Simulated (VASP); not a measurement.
Input:

```
CELL_PARAMETERS angstrom
      0.00000     2.69228     2.69228
      2.69228     0.00000     2.69228
      2.69228     2.69228     0.00000
ATOMIC_POSITIONS crystal
  Si 0.25000 0.25000 0.25000
  Si 0.75000 0.75000 0.75000
  Ni 0.00000 0.00000 0.00000
```

The numbers are results of r2SCAN meta-GGA, VASP's PBE PAW potentials (set 64) (plane waves; VASP), not measurements. Numerical set-up: 480 eV cut-off, 14×14×14 Γ-centred mesh, first-order Methfessel-Paxton smearing of 0.10 eV, potentials Si Ni.

Stress in GPa, positive for a compressed cell; the cube axes lie along x, y and z, and the ions stay on their sites.

```csv
strain,σxx,σyy,σzz
none,0.03,0.03,0.03
εzz = +0.5 %,-0.65,-0.65,-0.92
εzz = -0.5 %,0.68,0.68,0.96
εzz = +1.0 %,-1.33,-1.33,-1.84
εzz = -1.0 %,1.43,1.43,2.01
εzz = +1.5 %,-2.01,-2.01,-2.71
εzz = +2.0 %,-2.65,-2.65,-3.56
```

Problem. Fit C11 and C12 to these rows, and predict the stress for εzz = +2.5 %.

Solution. Least squares on Δσ_i = −C11 ε_i − C12 (ε_j + ε_k) over all components shown gives C11 = 184 GPa and C12 = 135 GPa, and so σxx, σyy, σzz = -3.35, -3.35, -4.56 GPa. The run gave -3.30, -3.30, -4.45 GPa; the difference holds the non-linear terms and numerical noise.

Left out are shears, moved atoms, failed runs and, from the fit, strains over 2.5 %.

The compound is NiSi2 in the fluorite structure. The run is not spin-polarised, so no magnetic state was tried.
